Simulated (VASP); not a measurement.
Level of theory: rev-vdW-DF2, VASP's PBE PAW potentials (set 64) (plane waves; VASP).

VASP ran on this input.

**KPOINTS**
```
Automatic
0
Gamma
  13 13 13
0 0 0
```

**INCAR**
```
AGGAC=0.0
ALGO=Normal
EDIFF=1E-7
ENCUT=520
GGA=MK
ISIF=2
ISMEAR=1
LASPH=.TRUE.
LCHARG=.FALSE.
LMAXMIX=6
LREAL=.FALSE.
LUSE_VDW=.TRUE.
LWAVE=.FALSE.
NELM=100
PARAM1=0.1234568
PARAM2=0.7114
PREC=Accurate
SIGMA=0.1
SYSTEM=GdN
ZAB_VDW=-1.8867
```

### POSCAR
```
GdN
1
    0.0000000000     2.4264441985     2.4264441985
    2.4264441985     0.0000000000     2.4264441985
    2.4264441985     2.4264441985     0.0000000000
Gd N
1 1
Direct
  0.0000000000   0.0000000000   0.0000000000
  0.5000000000   0.5000000000   0.5000000000
```

POTCAR, in this order: Gd_3 N (PBE.64 set). Program: vasp_std.

The 4f electrons are frozen in the core of the lanthanide potential, so 4f levels, which can set the real gap, and their magnetism are missing.

Q: What does the run give for the energy per atom (σ→0), pressure, band gap (on the k-mesh)?

A: 
The energy per atom (σ→0) comes out as -6495 meV/atom. The band gap (on the k-mesh) is none (metal, semimetal or under 0.01 eV) and the pressure comes out as 115.0 kbar.

### OSZICAR
```
...
DAV:   7    -0.129945156321E+02    0.16341E+00   -0.14661E+00  2145   0.807E+00    0.188E+01
DAV:   8    -0.129952508625E+02   -0.73523E-03   -0.12468E-01  2066   0.354E+00    0.535E+00
DAV:   9    -0.129899758672E+02    0.52750E-02   -0.21708E-02  2269   0.104E+00    0.302E-01
DAV:  10    -0.129901197839E+02   -0.14392E-03   -0.61879E-04  2327   0.230E-01    0.205E-01
DAV:  11    -0.129901216209E+02   -0.18370E-05   -0.20247E-05  2513   0.475E-02    0.243E-02
DAV:  12    -0.129901220090E+02   -0.38809E-06   -0.13189E-06  2301   0.123E-02    0.869E-03
DAV:  13    -0.129901220204E+02   -0.11378E-07   -0.53812E-08  1644   0.230E-03
   1 F= -.12990122E+02 E0= -.12990152E+02  d E =0.906726E-04
```

The compound is GdN in the rock salt structure. This cell is one point of a volume scan, at 0.94 of the reference volume.
